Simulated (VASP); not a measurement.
# NbRu (Pm-3m) in VASP: single point with r2SCAN

Aim: the single point of NbRu with r2SCAN.

All numbers are computed with VASP 6.6.1; they aren't measurements. Logs are shortened: lines on timing, memory, paths and dates and some standing lists are left out, and cuts for length are marked.

### Step 1. The cell of the first run

The structure is cubic, space group Pm-3m (No. 221). Conventional cell: a = 3.105 Å, b = 3.105 Å, c = 3.105 Å, α = 90.00°, β = 90.00°, γ = 90.00°. Within 3.5 Å of Ru (site symmetry m-3m) lie 8 Nb at 2.69 Å and 6 Ru at 3.11 Å. Within 3.5 Å of Nb (site symmetry m-3m) lie 8 Ru at 2.69 Å and 6 Nb at 3.11 Å.

### Step 2. Single point, r2SCAN

Input file POSCAR:

```
NbRu
1.0
    3.1052000000      0.0000000000      0.0000000000
    0.0000000000      3.1052000000      0.0000000000
    0.0000000000      0.0000000000      3.1052000000
Ru Nb
1 1
Direct
    0.5000000000      0.5000000000      0.5000000000
    0.0000000000      0.0000000000      0.0000000000
```

Input file INCAR.step1:

```
PREC = Accurate
ENCUT = 550
ISMEAR = 0
SIGMA = 0.0153
LREAL = False
LASPH = True
NELM = 120
NBANDS = 20
GGA = PE
ALGO = Normal
EDIFF = 1E-5
LWAVE = True
LCHARG = False
GGA_COMPAT = False
```

Input file INCAR.step2:

```
PREC = Accurate
ENCUT = 550
EDIFF = 1E-6
ISMEAR = 0
SIGMA = 0.0153
LREAL = False
LASPH = True
NELM = 120
ALGO = Normal
ISIF = 2
LWAVE = False
LCHARG = False
METAGGA = R2SCAN
LMIXTAU = True
NBANDS = 20
ISTART = 1
GGA_COMPAT = False
```

Input file KPOINTS:

```
regular mesh
0
Gamma
  11 11 11
```

Potentials or basis: VASP PAW PBE potentials, release 64 (Ru_pv, Nb_sv).

The run is started by

```bash
$ cat potpaw_PBE.64/Ru_pv/POTCAR potpaw_PBE.64/Nb_sv/POTCAR > POTCAR
$ cp INCAR.step1 INCAR
$ mpirun -np 1 vasp_std > vasp.out
$ cp INCAR.step2 INCAR
$ mpirun -np 1 vasp_std > vasp.out
```

OUTCAR:

```text
PREC = Accurate
   ENCUT = 550
   EDIFF = 1E-6
   ISMEAR = 0
   LREAL = False
   LASPH = True
   NELM = 120
   ISIF = 2
   METAGGA = R2SCAN
   ISTART = 1

 ion  position               nearest neighbor table
   1  0.500  0.500  0.500-   2 2.69   2 2.69   2 2.69   2 2.69   2 2.69   2 2.69   2 2.69   2 2.69

   2  0.000  0.000  0.000-   1 2.69   1 2.69   1 2.69   1 2.69   1 2.69   1 2.69   1 2.69   1 2.69

  LATTYP: Found a simple cubic cell.
 ALAT       =     3.1052000000

  Lattice vectors:

 A1 = (   3.1052000000,   0.0000000000,   0.0000000000)
 A2 = (   0.0000000000,   3.1052000000,   0.0000000000)
 A3 = (   0.0000000000,   0.0000000000,   3.1052000000)

Analysis of symmetry for initial positions (statically):
=====================================================================
 Subroutine PRICEL returns:
 Original cell was already a primitive cell.

 Routine SETGRP: Setting up the symmetry group for a
 simple cubic supercell.

 Subroutine GETGRP returns: Found 48 space group operations
 (whereof 48 operations were pure point group operations)
 out of a pool of 48 trial point group operations.

The static configuration has the point symmetry O_h .

Analysis of symmetry for dynamics (positions and initial velocities):
=====================================================================
 Subroutine PRICEL returns:
 Original cell was already a primitive cell.

 Routine SETGRP: Setting up the symmetry group for a
 simple cubic supercell.

 Subroutine GETGRP returns: Found 48 space group operations
 (whereof 48 operations were pure point group operations)
 out of a pool of 48 trial point group operations.

The dynamic configuration has the point symmetry O_h .

 Subroutine INISYM returns: Found 48 space group operations
 (whereof 48 operations are pure point group operations),
 and found     1 'primitive' translations

----------------------------------------------------------------------------------------

                                     Primitive cell

  volume of cell :      29.9412

  direct lattice vectors                    reciprocal lattice vectors
     3.105200000  0.000000000  0.000000000     0.322040448  0.000000000  0.000000000
     0.000000000  3.105200000  0.000000000     0.000000000  0.322040448  0.000000000
     0.000000000  0.000000000  3.105200000     0.000000000  0.000000000  0.322040448

  length of vectors
     3.105200000  3.105200000  3.105200000     0.322040448  0.322040448  0.322040448

  position of ions in fractional coordinates (direct lattice)
     0.500000000  0.500000000  0.500000000
     0.000000000  0.000000000  0.000000000

  ion indices of the primitive-cell ions
   primitive index   ion index
                 1           1
                 2           2

----------------------------------------------------------------------------------------

 KPOINTS: regular mesh

Automatic generation of k-mesh.
 Grid dimensions read from file:
 generate k-points for:   11   11   11

 Generating k-lattice:

  Cartesian coordinates                     Fractional coordinates (reciprocal lattice)
     0.029276404  0.000000000  0.000000000     0.090909091  0.000000000  0.000000000
     0.000000000  0.029276404  0.000000000     0.000000000  0.090909091  0.000000000
     0.000000000  0.000000000  0.029276404     0.000000000  0.000000000  0.090909091

  Length of vectors
     0.029276404  0.029276404  0.029276404

  Shift w.r.t. Gamma in fractional coordinates (k-lattice)
     0.000000000  0.000000000  0.000000000

 Subroutine IBZKPT returns following result:
 ===========================================

 Found     56 irreducible k-points:

 Following reciprocal coordinates:
            Coordinates               Weight
  0.000000  0.000000  0.000000      1.000000
  0.090909  0.000000  0.000000      6.000000
  0.181818  0.000000  0.000000      6.000000
  0.272727  0.000000  0.000000      6.000000
  0.363636  0.000000  0.000000      6.000000
  0.454545  0.000000  0.000000      6.000000
[... 16 lines left out ...]
  0.181818  0.090909  0.090909     24.000000
  0.272727  0.090909  0.090909     24.000000
 [... further k-points ...]
   k-points           NKPTS =     56   k-points in BZ     NKDIM =     56   number of bands    NBANDS=     20
   number of dos      NEDOS =    301   number of ions     NIONS =      2
   total plane-waves  NPLWV =  13824
   dimension x,y,z NGX =    24 NGY =   24 NGZ =   24
   dimension x,y,z NGXF=    48 NGYF=   48 NGZF=   48
   ions per type =               1   1
   NGX,Y,Z   is equivalent  to a cutoff of  12.85, 12.85, 12.85 a.u.
   NGXF,Y,Z  is equivalent  to a cutoff of  25.70, 25.70, 25.70 a.u.
 SYSTEM =  unknown system
   PREC   = accura    normal or accurate (medium, high low for compatibility)
   ISTART =      1    job   : 0-new  1-cont  2-samecut
   ICHARG =      0    charge: 1-file 2-atom 10-const
   ISPIN  =      1    spin polarized calculation?
   LNONCOLLINEAR =      F non collinear calculations
   LSORBIT =      F    spin-orbit coupling
   LASPH  =      T    aspherical Exc in radial PAW
   ENCUT  =  550.0 eV  40.42 Ry    6.36 a.u.   5.94  5.94  5.94*2*pi/ulx,y,z
   NELM   =    120;   NELMIN=  2; NELMDL=  0     # of ELM steps
   EDIFF  = 0.1E-05   stopping-criterion for ELM
   LREAL  =      F    real-space projection
   EDIFFG = 0.1E-04   stopping-criterion for IOM
   NSW    =      0    number of steps for IOM
   IBRION =     -1    ionic relax: 0-MD 1-quasi-New 2-CG
   NFREE  =      0    steps in history (QN), initial steepest desc. (CG)
   ISIF   =      2    stress and relaxation
   ISYM   =      2    0-nonsym 1-usesym 2-fastsym
   POTIM  = 0.5000    time-step for ionic-motion
   TEBEG  =    0.0;   TEEND  =   0.0 temperature during run
   PSTRESS=    0.0 pullay stress
   NELECT =      27.0000    total number of electrons
   NUPDOWN=      -1.0000    fix difference up-down
   EMIN   =  10.00;   EMAX   =-10.00  energy-range for DOS
   EFERMI =   0.00;   METHOD = LEGACY
   ISMEAR =     0;   SIGMA  =   0.02  broadening in eV -4-tet -1-fermi 0-gaus
   EFERMI_NEDOS =   21; number of points for ismear=-14 and -15
   IALGO  =     38    algorithm
   IMIX   =      4    mixing-type and parameters
     AMIX     =   0.40;   BMIX     =  1.00
     AMIX_MAG =   1.60;   BMIX_MAG =  1.00
  volume/ion in A,a.u.               =      14.97       101.03
  Fermi-wavevector in a.u.,A,eV,Ry     =   1.581636  2.988858 34.035954  2.501572
  Thomas-Fermi vector in A             =   2.681681
   LORBIT       =      0    0 simple, 1 ext, 2 COOP (PROOUT), +10 PAW based schemes
   METAGGA = R2SCAN    functional components
   LHFCALC =     F    Hartree Fock is set to
   AEXX    =    0.0000 exact exchange contribution
   IVDW    =     0    specifies the selected vdW correction
   LEPSILON=     F    determine dielectric tensor
   LRPA    =     F    only Hartree local field effects (RPA)
 non-spin polarized calculation
 Gauss-broadening in eV      SIGMA  =   0.02
  energy-cutoff  :      550.00
  volume of cell :       29.94
 maximum number of plane-waves:       897
 NGX is ok and might be reduce to    24
   NGX = 11   NGY = 11   NGZ = 11

 number of electron      27.0000002 magnetization

 Free energy of the ion-electron system (eV)
  ---------------------------------------------------
  ext. energy  EPLUGINS =         0.00000000
  ---------------------------------------------------
  free energy    TOTEN  =       -50.62167696 eV

  energy without entropy =      -50.62147221  energy(sigma->0) =      -50.62157458

 E-fermi :  13.6316     XC(G=0): -14.7479

 val. band max:       13.6123836959   @ k =   0.4545   0.4545   0.2727
 cond. band min:      13.6366748501   @ k =   0.3636   0.1818   0.0000
 fundamental gap:      0.0242911542
 Fermi energy:        13.6316479123

 k-point     1 :       0.0000    0.0000    0.0000
  band No.  band energies     occupation
      1     -43.8401      2.00000
      2     -31.0616      2.00000
      3     -31.0616      2.00000
      4     -31.0616      2.00000
      5     -18.9540      2.00000
      6     -18.9540      2.00000
[... 12 lines left out ...]
     19      22.8221      0.00000
     20      22.8221      0.00000

 k-point     2 :       0.0909    0.0000    0.0000
  band No.  band energies     occupation
      1     -43.8372      2.00000
      2     -31.0713      2.00000
      3     -31.0597      2.00000
      4     -31.0597      2.00000
      5     -18.9989      2.00000
      6     -18.9538      2.00000
[... 12 lines left out ...]
     19      22.0483      0.00000
     20      22.2779      0.00000

 k-point     3 :       0.1818    0.0000    0.0000
  band No.  band energies     occupation
      1     -43.8294      2.00000
      2     -31.0973      2.00000
      3     -31.0547      2.00000
      4     -31.0547      2.00000
      5     -19.1180      2.00000
      6     -18.9534      2.00000
[... 12 lines left out ...]
     19      21.0047      0.00000
     20      22.0498      0.00000

 k-point     4 :       0.2727    0.0000    0.0000
  band No.  band energies     occupation
      1     -43.8192      2.00000
      2     -31.1311      2.00000
      3     -31.0482      2.00000
      4     -31.0482      2.00000
      5     -19.2710      2.00000
      6     -18.9528      2.00000
[... 12 lines left out ...]
     19      19.6263      0.00000
     20      22.0496      0.00000

 k-point     5 :       0.3636    0.0000    0.0000
  band No.  band energies     occupation
      1     -43.8098      2.00000
      2     -31.1620      2.00000
      3     -31.0422      2.00000
      4     -31.0422      2.00000
      5     -19.4088      2.00000
      6     -18.9523      2.00000
[... 12 lines left out ...]
     19      18.6932      0.00000
     20      22.0495      0.00000
[... 353 lines left out ...]
      6     -19.3489      2.00000
[... 12 lines left out ...]
     19      17.8511      0.00000
     20      22.0895      0.00000

 k-point    22 :       0.0909    0.0909    0.0909
  band No.  band energies     occupation
      1     -43.8312      2.00000
      2     -31.0715      2.00000
      3     -31.0715      2.00000
      4     -31.0618      2.00000
      5     -19.0138      2.00000
      6     -18.9878      2.00000
[... 12 lines left out ...]
     19      22.8917      0.00000
     20      23.3994      0.00000

 k-point    23 :       0.1818    0.0909    0.0909
  band No.  band energies     occupation
      1     -43.8229      2.00000
      2     -31.0976      2.00000
      3     -31.0663      2.00000
      4     -31.0605      2.00000
      5     -19.1145      2.00000
      6     -18.9944      2.00000
[... 12 lines left out ...]
     19      22.0433      0.00000
     20      22.1076      0.00000

 k-point    24 :       0.2727    0.0909    0.0909
  band No.  band energies     occupation
      1     -43.8120      2.00000
      2     -31.1328      2.00000
      3     -31.0595      2.00000
      4     -31.0574      2.00000
      5     -19.2598      2.00000
      6     -18.9877      2.00000
[... 12 lines left out ...]
     19      20.5411      0.00000
     20      22.0496      0.00000

 [... further k-points ...]

------------------------ aborting loop because EDIFF is reached ----------------------------------------

  FORCE on cell =-STRESS in cart. coord.  units (eV):
  Direction    XX          YY          ZZ          XY          YZ          ZX
  --------------------------------------------------------------------------------------
  -------------------------------------------------------------------------------------
  Total        2.7800706      2.7800706      2.7800706      0.0000000      0.0000000      0.0000000
  in kB      148.7639433    148.7639433    148.7639433      0.0000000      0.0000000      0.0000000
  external PRESSURE =     148.7639433 kB  Pullay stress =       0.0000000 kB

 VOLUME and BASIS-vectors are now :
 -----------------------------------------------------------------------------
  energy-cutoff  :      550.00
  volume of cell :       29.94
      direct lattice vectors                 reciprocal lattice vectors
     3.105200000  0.000000000  0.000000000     0.322040448  0.000000000  0.000000000
     0.000000000  3.105200000  0.000000000     0.000000000  0.322040448  0.000000000
     0.000000000  0.000000000  3.105200000     0.000000000  0.000000000  0.322040448

 POSITION                                       TOTAL-FORCE (eV/Angst)
 -----------------------------------------------------------------------------------
      1.55260      1.55260      1.55260         0.000000      0.000000      0.000000
      0.00000      0.00000      0.00000         0.000000      0.000000      0.000000
 -----------------------------------------------------------------------------------
    total drift:                                0.000000      0.000000     -0.000000

  FREE ENERGIE OF THE ION-ELECTRON SYSTEM (eV)
  ---------------------------------------------------
  free  energy   TOTEN  =       -50.6216769624 eV

  energy  without entropy=      -50.6214722074  energy(sigma->0) =      -50.62157458
```

Run time: 56 s. Hardware: 1 thread of Intel Xeon Platinum 8375C at 2.90GHz (Ice Lake), shared host; peak memory 0.17 GiB.

Results:

```yaml
Free_energy: -50.6217 eV
Pressure: 14.9 GPa
Band_gap_on_the_k_mesh: zero (an odd number of electrons rules out a gap without spin polarisation)
```

Levels at points of the mesh, in eV from the Fermi level:
| k point | band 11 | band 12 | band 13 | band 14 | band 15 | band 16 |
| --- | --- | --- | --- | --- | --- | --- |
| (0.00, 0.00, 0.00) | -2.70 | -2.70 | -2.70 | 0.95 | 0.95 | 3.82 |

Caveat: the cell stands under pressure; the PAW data sets were made with another functional, which shifts forces and pressure a little.
